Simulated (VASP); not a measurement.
Level of theory: modified Becke-Johnson potential (mBJ), VASP's LDA PAW potentials (set 64) (plane waves; VASP).

VASP ran on this input.

**KPOINTS_OPT**
```
k-points along high-symmetry lines
16
Line-mode
Reciprocal
  0.000000   0.000000   0.000000 ! GAMMA
  0.000000   0.500000   0.000000 ! X

  0.000000   0.500000   0.000000 ! X
  0.500000   0.500000   0.000000 ! M

  0.500000   0.500000   0.000000 ! M
  0.000000   0.000000   0.000000 ! GAMMA

  0.000000   0.000000   0.000000 ! GAMMA
  0.500000   0.500000   0.500000 ! R

  0.500000   0.500000   0.500000 ! R
  0.000000   0.500000   0.000000 ! X

  0.500000   0.500000   0.500000 ! R
  0.500000   0.500000   0.000000 ! M
```

File POSCAR:
```
BaSnO3
3.9712010
  1.0000001158   0.0000000000   0.0000000000
  0.0000000000   1.0000001158   0.0000000000
  0.0000000000   0.0000000000   1.0000001158
Ba Sn O
1 1 3
Direct
  0.0000000000   0.0000000000   0.0000000000
  0.5000000000   0.5000000000   0.5000000000
  0.5000000000   0.0000000000   0.5000000000
  0.0000000000   0.5000000000   0.5000000000
  0.5000000000   0.5000000000   0.0000000000
```

### KPOINTS
```
Automatic mesh
0
Gamma
6 6 6
0 0 0
```

**INCAR**
```
SYSTEM = BaSnO3
PREC = Accurate; ENCUT = 520; LREAL = F
LASPH = T
EDIFF = 1E-6; NELM = 200; ALGO = Normal
LMAXMIX = 4; LMIXTAU = T
ISMEAR = 0; SIGMA = 0.05
METAGGA = MBJ
ISIF = 0
LWAVE = F; LCHARG = F
```

POTCAR, in this order: Ba_sv Sn_d O (LDA.64 set). Program: vasp_std. Read from the step before: WAVECAR.

**OSZICAR**
```
...
DAV: 162    -0.193650280520E+03    0.46903E+02   -0.38310E+02  1215   0.122E+02    0.779E+00
DAV: 163    -0.225344157954E+03   -0.31694E+02   -0.79253E+02  1050   0.167E+02    0.362E+01
DAV: 164    -0.207534046352E+03    0.17810E+02   -0.75606E+01  1045   0.720E+01    0.331E+01
DAV: 165    -0.268044592348E+03   -0.60511E+02   -0.17493E+02  1161   0.708E+01    0.400E+01
DAV: 166    -0.704411913934E+03   -0.43637E+03   -0.99169E+02  1076   0.212E+02    0.607E+01
DAV: 167    -0.177620474862E+03    0.52679E+03   -0.25066E+03  1000   0.254E+02    0.781E+00
DAV: 168    -0.177273942399E+03    0.34653E+00   -0.10412E+02  1008   0.720E+01    0.731E+00
DAV: 169    -0.162775771369E+03    0.14498E+02   -0.33343E+01  1271   0.449E+01    0.554E+00
DAV: 170    -0.170153197857E+03   -0.73774E+01   -0.41608E+01  1189   0.382E+01    0.699E+00
DAV: 171    -0.176140874542E+03   -0.59877E+01   -0.34892E+01  1131   0.404E+01    0.701E+00
DAV: 172    -0.632129393496E+03   -0.45599E+03   -0.68055E+03  1218   0.857E+02    0.206E+01
DAV: 173    -0.173722196165E+03    0.45841E+03   -0.11885E+03  1145   0.199E+02    0.859E+00
DAV: 174    -0.161092235806E+03    0.12630E+02   -0.53916E+02  1190   0.176E+02    0.785E+00
DAV: 175    -0.172679622878E+03   -0.11587E+02   -0.54210E+01  1191   0.624E+01    0.884E+00
DAV: 176    -0.170888079311E+03    0.17915E+01   -0.97785E+00  1206   0.328E+01    0.907E+00
DAV: 177    -0.309466372818E+03   -0.13858E+03   -0.14421E+03  1195   0.331E+02    0.143E+01
DAV: 178    -0.166070173878E+03    0.14340E+03   -0.17796E+03  1051   0.208E+02    0.792E+00
DAV: 179    -0.791807040472E+03   -0.62574E+03   -0.63198E+03  1648   0.946E+01    0.612E+01
DAV: 180    -0.171190282824E+03    0.62062E+03   -0.37654E+03  1034   0.330E+02    0.111E+01
DAV: 181    -0.370349297580E+03   -0.19916E+03   -0.13106E+03  1237   0.412E+02    0.201E+01
DAV: 182    -0.157931001584E+03    0.21242E+03   -0.18374E+03  1209   0.224E+02    0.180E+01
DAV: 183    -0.171175617644E+03   -0.13245E+02   -0.92777E+01  1096   0.560E+01    0.124E+01
DAV: 184    -0.172478296638E+03   -0.13027E+01   -0.36527E+01  1198   0.333E+01    0.864E+00
DAV: 185    -0.178467749545E+03   -0.59895E+01   -0.21535E+01  1095   0.296E+01    0.715E+00
DAV: 186    -0.184705981115E+03   -0.62382E+01   -0.33015E+01  1065   0.397E+01    0.670E+00
DAV: 187    -0.177819657257E+03    0.68863E+01   -0.35833E+01  1102   0.465E+01    0.648E+00
DAV: 188    -0.201379345759E+03   -0.23560E+02   -0.30640E+02  1171   0.165E+02    0.740E+00
DAV: 189    -0.173066588744E+03    0.28313E+02   -0.30913E+02  1048   0.132E+02    0.575E+00
DAV: 190    -0.174532605811E+03   -0.14660E+01   -0.95612E+00  1083   0.288E+01    0.517E+00
DAV: 191    -0.180725624746E+03   -0.61930E+01   -0.32777E+01  1086   0.403E+01    0.513E+00
DAV: 192    -0.184577772936E+03   -0.38521E+01   -0.26292E+02  1000   0.133E+02    0.516E+00
DAV: 193    -0.200227307167E+03   -0.15650E+02   -0.40116E+01  1382   0.364E+01    0.622E+00
DAV: 194    -0.270972098347E+03   -0.70745E+02   -0.32852E+02  1226   0.109E+02    0.145E+01
DAV: 195    -0.169558856806E+03    0.10141E+03   -0.12103E+03  1143   0.220E+02    0.414E+00
DAV: 196    -0.462260874965E+03   -0.29270E+03   -0.34737E+03  1227   0.561E+02    0.179E+01
DAV: 197    -0.225436284158E+03    0.23682E+03   -0.82427E+02  1138   0.175E+02    0.120E+01
DAV: 198    -0.163757949593E+03    0.61678E+02   -0.99234E+02  1007   0.182E+02    0.506E+00
DAV: 199    -0.176570657332E+03   -0.12813E+02   -0.11275E+02  1057   0.837E+01    0.545E+00
DAV: 200    -0.180464182342E+03   -0.38935E+01   -0.23463E+02  1008   0.101E+02
   1 F= -.18046418E+03 E0= -.18046418E+03  d E =-.156964E-20
       N       E                     dE             ncg
       N       E                     dE             ncg
       N       E                     dE             ncg
       N       E                     dE             ncg
       N       E                     dE             ncg
```

**Question.** The electronic loop did not converge. What happens with NELM = 300, IMIX = 1, AMIX = 0.1?

**Answer.** The program stopped with an error.
### OSZICAR
```
...
DAV: 134    -0.174875149117E+03    0.15507E+03   -0.15986E+03  1253   0.189E+02    0.126E+01
DAV: 135    -0.172751556086E+03    0.21236E+01   -0.50134E+02  1328   0.131E+02    0.104E+01
DAV: 136    -0.177922545522E+03   -0.51710E+01   -0.25825E+02  1253   0.981E+01    0.779E+00
DAV: 137    -0.170237974078E+03    0.76846E+01   -0.32500E+01  1098   0.514E+01    0.489E+00
DAV: 138    -0.175749220173E+03   -0.55112E+01   -0.43659E+01  1136   0.615E+01    0.544E+00
DAV: 139    -0.187846357512E+03   -0.12097E+02   -0.35364E+02  1113   0.131E+02    0.108E+01
DAV: 140    -0.172864604513E+03    0.14982E+02   -0.21410E+02  1032   0.103E+02    0.272E+00
DAV: 141    -0.176880678504E+03   -0.40161E+01   -0.36305E+01  1019   0.408E+01    0.536E+00
DAV: 142    -0.182228551446E+03   -0.53479E+01   -0.20623E+01  1026   0.319E+01    0.605E+00
DAV: 143    -0.182837800595E+03   -0.60925E+00   -0.53401E+00  1069   0.206E+01    0.506E+00
DAV: 144    -0.184965123703E+03   -0.21273E+01   -0.14711E+02  1004   0.102E+02    0.380E+00
DAV: 145    -0.182918698550E+03    0.20464E+01   -0.94047E+01  1040   0.708E+01    0.447E+00
DAV: 146    -0.189568807545E+03   -0.66501E+01   -0.20019E+02  1187   0.120E+02    0.411E+00
DAV: 147    -0.182742215323E+03    0.68266E+01   -0.15427E+02  1081   0.886E+01    0.383E+00
DAV: 148    -0.180904549125E+03    0.18377E+01   -0.33360E+01  1076   0.456E+01    0.197E+00
DAV: 149    -0.184909174837E+03   -0.40046E+01   -0.30809E+01  1185   0.443E+01    0.327E+00
DAV: 150    -0.182676040763E+03    0.22331E+01   -0.99057E+01  1077   0.694E+01    0.342E+00
DAV: 151    -0.182636992031E+03    0.39049E-01   -0.83599E+01  1069   0.727E+01    0.195E+00
DAV: 152    -0.185778138787E+03   -0.31411E+01   -0.10418E+02  1042   0.686E+01    0.462E+00
DAV: 153    -0.203747493378E+03   -0.17969E+02   -0.51480E+02  1041   0.191E+02    0.603E+00
DAV: 154    -0.179462606141E+03    0.24285E+02   -0.26352E+02  1237   0.154E+02    0.183E+00
DAV: 155    -0.181028832902E+03   -0.15662E+01   -0.26982E+01  1073   0.677E+01    0.254E+00
DAV: 156    -0.181483914625E+03   -0.45508E+00   -0.32536E+01  1048   0.501E+01    0.176E+00
DAV: 157    -0.186299257230E+03   -0.48153E+01   -0.70031E+01  1002   0.583E+01    0.455E+00
DAV: 158    -0.183052003116E+03    0.32473E+01   -0.12378E+02  1000   0.837E+01    0.142E+00
DAV: 159    -0.345530393163E+04   -0.32723E+04   -0.32095E+04  1507   0.783E+02    0.489E+01
DAV: 160    -0.235506114674E+03    0.32198E+04   -0.49437E+03  1437   0.410E+02    0.375E+01
DAV: 161    -0.191081508064E+03    0.44425E+02   -0.18789E+03  1597   0.168E+02    0.338E+01
DAV: 162    -0.199765278973E+03   -0.86838E+01   -0.17438E+03  1480   0.257E+02    0.131E+01
DAV: 163    -0.220076112731E+03   -0.20311E+02   -0.85774E+02  1285   0.218E+02    0.197E+01
DAV: 164    -0.174511162637E+03    0.45565E+02   -0.43276E+02  1025   0.161E+02    0.956E+00
DAV: 165    -0.342753899648E+03   -0.16824E+03   -0.18603E+03  1267   0.211E+02    0.119E+01
DAV: 166    -0.186927268231E+03    0.15583E+03   -0.43325E+02  1194   0.180E+02    0.916E+00
DAV: 167    -0.179094370990E+03    0.78329E+01   -0.45633E+02  1025   0.163E+02    0.920E+00
DAV: 168    -0.224729258969E+03   -0.45635E+02   -0.72899E+02  1120   0.104E+02    0.110E+01
DAV: 169    -0.294704769970E+03   -0.69976E+02   -0.14824E+03  1289   0.692E+01    0.800E+00
DAV: 170    -0.629928185958E+03   -0.33522E+03   -0.48881E+03  1095   0.924E+01    0.213E+01
DAV: 171    -0.254958478062E+05   -0.24866E+05   -0.25312E+05  1159   0.677E+01    0.834E+01
DAV: 172    -0.340403556042E+06   -0.31491E+06   -0.34042E+06  1155   0.237E+02    0.830E+01
DAV: 173    -0.367660326393E+08   -0.36426E+08   -0.36766E+08  1405   0.442E+02    0.564E+01
```

The compound is BaSnO3 in the cubic perovskite structure, held at a compressed volume (a = 3.971 Å), not at its equilibrium lattice constant.
